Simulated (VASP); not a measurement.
Here is the system:

```xyz
5
Lattice="3.8638 0.0000 0.0000 0.0000 3.8638 0.0000 0.0000 0.0000 3.8638" Properties=species:S:1:pos:R:3 pbc="T T T"
Sr     0.0000     0.0000     0.0000
V      1.9319     1.9319     1.9319
O      1.9319     0.0000     1.9319
O      0.0000     1.9319     1.9319
O      1.9319     1.9319     0.0000
```

Computed with PBE GGA, VASP's PBE PAW potentials (set 64) (plane waves; VASP). Numerical set-up: 600 eV cut-off, 12×12×12 Γ-centred mesh, first-order Methfessel-Paxton smearing of 0.10 eV, potentials Sr_sv V_sv O.

Stress in GPa, positive for a compressed cell; the cube axes lie along x, y and z, and the ions stay on their sites.

```tsv
strain	σxx	σyy	σzz
none	-0.25	-0.25	-0.25
εxx = +0.5 %, εyy = +0.5 %	-2.33	-2.33	-1.31
εxx = -0.5 %, εyy = -0.5 %	1.98	1.98	0.87
εxx = +1.0 %, εyy = +1.0 %	-4.30	-4.30	-2.33
εxx = -1.0 %, εyy = -1.0 %	4.34	4.34	2.03
εxx = +1.5 %, εyy = +1.5 %	-6.16	-6.16	-3.33
εxx = -1.5 %, εyy = -1.5 %	6.86	6.86	3.26
εxx = +2.0 %, εyy = +2.0 %	-7.88	-7.88	-4.28
εxx = -2.0 %, εyy = -2.0 %	9.53	9.53	4.53
```

Q: Fit C11 and C12 to these rows, and predict the stress for εxx = -3.0 %, εyy = -3.0 %.

A: Least squares on Δσ_i = −C11 ε_i − C12 (ε_j + ε_k) over all components shown gives C11 = 324 GPa and C12 = 110 GPa, and so σxx, σyy, σzz = 12.78, 12.78, 6.34 GPa. The run gave 15.35, 15.35, 7.24 GPa; the difference holds the non-linear terms and numerical noise.

Left out are shears, moved atoms, failed runs and, from the fit, strains over 2.5 %.

The compound is SrVO3 in the cubic perovskite structure. The run is not spin-polarised, so no magnetic state was tried. The electron count is odd and the run is not spin-polarised, which forces a metal.
